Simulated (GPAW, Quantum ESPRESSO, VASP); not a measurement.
# SrCl2 (P1, 3 atoms in the cell) computed with different codes at matched settings

Self-consistent single point.

```yaml
crystal:
  lattice:
    - [0.00000, 3.49000, 3.49000]
    - [3.49000, 0.00000, 3.49000]
    - [3.49000, 3.49000, 0.00000]
  atoms:
    - { symbol: Sr, position: [0.99730, 0.99108, 0.00238] }
    - { symbol: Cl, position: [0.24109, 0.25738, 0.24815] }
    - { symbol: Cl, position: [0.76162, 0.75154, 0.74947] }
```

Shared settings, as Quantum ESPRESSO writes them: occupations = smearing; smearing = fd; degauss = 0.0036749 Ry; K_POINTS = automatic 2 2 2 0 0 0. Potentials and cutoffs stand in the table.

```csv
code,model,pressure (GPa),largest force (eV/Å),gap on the mesh (eV),cutoff
GPAW,"PBE, GPAW PAW datasets PBE (gpaw-data 1.0.1)",1.27,0.258,5.313,550 eV
Quantum ESPRESSO,"PBE, PseudoDojo standard norm-conserving (PBE) pseudopotentials",1.25,0.255,5.312,70 Ry
VASP,"PBE, VASP's PBE PAW potentials (set 64)",1.09,0.258,–,300 eV
```

Size of the force on each atom (eV/Å): Sizes of forces hide their directions.

| code | Sr1 | Cl2 | Cl3 |
|---|---|---|---|
| GPAW | 0.206 | 0.183 | 0.258 |
| Quantum ESPRESSO | 0.200 | 0.181 | 0.255 |
| VASP | 0.204 | 0.183 | 0.258 |

A dash marks a value that a program does not give, or that is left out as unsure.

No gap is tabulated for VASP: it is not read from that output, or partly filled or unconverged empty levels leave it unsure.

Gaps are read on the mesh.

The spread over the programs that give each value: pressure within 0.18 GPa; largest force within 0.003 eV/Å; gap on the mesh within 0.001 eV.

On the base mesh (4 4 4 0 0 0) the same programs gave: GPAW pressure 1.05 GPa, gap on the mesh 5.323 eV; Quantum ESPRESSO pressure 1.02 GPa, gap on the mesh 5.321 eV; VASP pressure 0.86 GPa.

VASP's run is marked for a possible Pulay error in its stress at this cutoff; no cutoff test was made.

The starting cell has typed, rounded lattice constants, without a prior relaxation at this level. Its atoms were displaced at random from the sites of space group no. 225.

Left out of this page: unnamed code, Elk, FLEUR and SIESTA (not drawn, or without a comparable value); ABINIT (with a known weakness of the program); CP2K (on another mesh).
